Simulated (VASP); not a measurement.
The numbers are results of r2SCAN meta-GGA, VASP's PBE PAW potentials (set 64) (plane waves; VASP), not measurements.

A VASP calculation is set up with these files.

### INCAR
```
SYSTEM = Li2Se
PREC = Accurate; ENCUT = 520; LREAL = .FALSE.
LASPH = .TRUE.
EDIFF = 1E-6; NELM = 100; ALGO = Normal
LMAXMIX = 4; LMIXTAU = .TRUE.
ISMEAR = 0; SIGMA = 0.05
METAGGA = R2SCAN
IBRION = 2; NSW = 60; ISIF = 3
EDIFFG = -0.02
LWAVE = .FALSE.; LCHARG = .FALSE.
```

**KPOINTS**
```
Automatic mesh
0
Gamma
6 6 6
0 0 0
```

POSCAR:
```
Li2Se
1
    0.0000000000     2.9854506504     2.9854506504
    2.9854506504     0.0000000000     2.9854506504
    2.9854506504     2.9854506504     0.0000000000
Li Se
2 1
Direct
  0.2500000000   0.2500000000   0.2500000000
  0.7500000000   0.7500000000   0.7500000000
  0.0000000000   1.0000000000   0.0000000000
```

POTCAR, in this order: Li_sv Se (PBE.64 set). Program: vasp_std.

The resulting files:

**OUTCAR**
```
 ion  position               nearest neighbor table
   1  0.250  0.250  0.250-   3 2.59   3 2.59   3 2.59   3 2.59
   2  0.750  0.750  0.750-   3 2.59   3 2.59   3 2.59   3 2.59
   3  0.000  0.000  0.000-   2 2.59   2 2.59   2 2.59   1 2.59   2 2.59   1 2.59   1 2.59   1 2.59
  LATTYP: Found a face centered cubic cell.
 ALAT       =     5.9709013008
 Subroutine PRICEL returns:
 Original cell was already a primitive cell.
 Subroutine GETGRP returns: Found 48 space group operations
The static configuration has the point symmetry O_h .
The dynamic configuration has the point symmetry O_h .
 Subroutine INISYM returns: Found 48 space group operations
 Subroutine IBZKPT returns following result:
 Found     16 irreducible k-points:

 Following reciprocal coordinates:
            Coordinates               Weight
  0.000000  0.000000  0.000000      1.000000
  0.166667  0.000000  0.000000      8.000000
  0.333333  0.000000  0.000000      8.000000
  0.500000  0.000000  0.000000      4.000000
  0.166667  0.166667  0.000000      6.000000
  0.333333  0.166667  0.000000     24.000000
  0.500000  0.166667  0.000000     24.000000
 -0.333333  0.166667  0.000000     24.000000
...
```

### OSZICAR
```
       N       E                     dE             d eps       ncg     rms          rms(c)
DAV:   1     0.249294468766E+02    0.24929E+02   -0.59721E+03   320   0.120E+03
DAV:   2    -0.187549588624E+02   -0.43684E+02   -0.41684E+02   414   0.200E+02
DAV:   3    -0.248721633937E+02   -0.61172E+01   -0.60912E+01   540   0.565E+01
DAV:   4    -0.251579767994E+02   -0.28581E+00   -0.28570E+00   482   0.132E+01
DAV:   5    -0.251615010653E+02   -0.35243E-02   -0.35241E-02   480   0.157E+00    0.307E+00
DAV:   6    -0.235027083283E+02    0.16588E+01   -0.73375E-01   478   0.603E+00    0.228E+00
DAV:   7    -0.231686984963E+02    0.33401E+00   -0.23897E-01   340   0.521E+00    0.620E-01
DAV:   8    -0.240595573753E+02   -0.89086E+00   -0.49190E-01   348   0.522E+00    0.522E-01
DAV:   9    -0.238257204243E+02    0.23384E+00   -0.19322E-02   358   0.162E+00    0.447E-01
DAV:  10    -0.233222521402E+02    0.50347E+00   -0.11866E-01   320   0.331E+00    0.231E-01
DAV:  11    -0.233659208870E+02   -0.43669E-01   -0.62456E-02   320   0.363E+00    0.273E-01
DAV:  12    -0.233729537677E+02   -0.70329E-02   -0.28202E-03   512   0.667E-01    0.288E-01
DAV:  13    -0.233600466488E+02    0.12907E-01   -0.76835E-04   362   0.434E-01    0.258E-01
DAV:  14    -0.234315398283E+02   -0.71493E-01   -0.27886E-02   320   0.243E+00    0.122E-01
DAV:  15    -0.234342295478E+02   -0.26897E-02   -0.21886E-03   330   0.618E-01    0.963E-02
DAV:  16    -0.234342212566E+02    0.82912E-05   -0.79701E-05   480   0.102E-01    0.914E-02
DAV:  17    -0.234342867665E+02   -0.65510E-04   -0.37133E-06   368   0.269E-02    0.932E-02
DAV:  18    -0.234345976337E+02   -0.31087E-03   -0.24107E-04   328   0.144E-01    0.484E-02
DAV:  19    -0.234347435678E+02   -0.14593E-03   -0.19545E-04   330   0.149E-01    0.369E-02
DAV:  20    -0.234347947103E+02   -0.51143E-04   -0.33302E-05   326   0.724E-02    0.205E-02
DAV:  21    -0.234347628989E+02    0.31811E-04   -0.16470E-05   328   0.569E-02    0.737E-03
DAV:  22    -0.234348341184E+02   -0.71219E-04   -0.18895E-05   326   0.630E-02    0.989E-03
DAV:  23    -0.234348387156E+02   -0.45972E-05   -0.66154E-06   328   0.398E-02    0.555E-03
DAV:  24    -0.234348385923E+02    0.12332E-06   -0.83712E-07   328   0.127E-02
   1 F= -.23434839E+02 E0= -.23434839E+02  d E =-.234348E+02
```

OUTCAR:
```
------------------------ aborting loop because EDIFF is reached ----------------------------------------
  FORCE on cell =-STRESS in cart. coord.  units (eV):
  Direction    XX          YY          ZZ          XY          YZ          ZX
  --------------------------------------------------------------------------------------
  Total        0.0292605      0.0292605      0.0292605     -0.0000000      0.0000000      0.0000000
  in kB        0.8809123      0.8809123      0.8809123     -0.0000000      0.0000000      0.0000000
  external PRESSURE =       0.8809123 kB  Pullay stress =       0.0000000 kB
  volume of cell :       53.22
      direct lattice vectors                 reciprocal lattice vectors
     0.000000000  2.985450650  2.985450650    -0.167478903  0.167478903  0.167478903
     2.985450650  0.000000000  2.985450650     0.167478903 -0.167478903  0.167478903
     2.985450650  2.985450650  0.000000000     0.167478903  0.167478903 -0.167478903
 POSITION                                       TOTAL-FORCE (eV/Angst)
 -----------------------------------------------------------------------------------
      1.49273      1.49273      1.49273         0.000000      0.000000     -0.000000
      4.47818      4.47818      4.47818        -0.000000     -0.000000      0.000000
      0.00000      0.00000      0.00000         0.000000      0.000000      0.000000
 -----------------------------------------------------------------------------------
    total drift:                                0.000000     -0.000000      0.000000
  FREE ENERGIE OF THE ION-ELECTRON SYSTEM (eV)
  ---------------------------------------------------
  free  energy   TOTEN  =       -23.4348385923 eV

  energy  without entropy=      -23.4348385923  energy(sigma->0) =      -23.43483859

 reached required accuracy - stopping structural energy minimisation
```
(Selected blocks of OUTCAR.)

The compound is Li2Se in the antifluorite structure. It was relaxed first. The start is the result of an earlier pass.
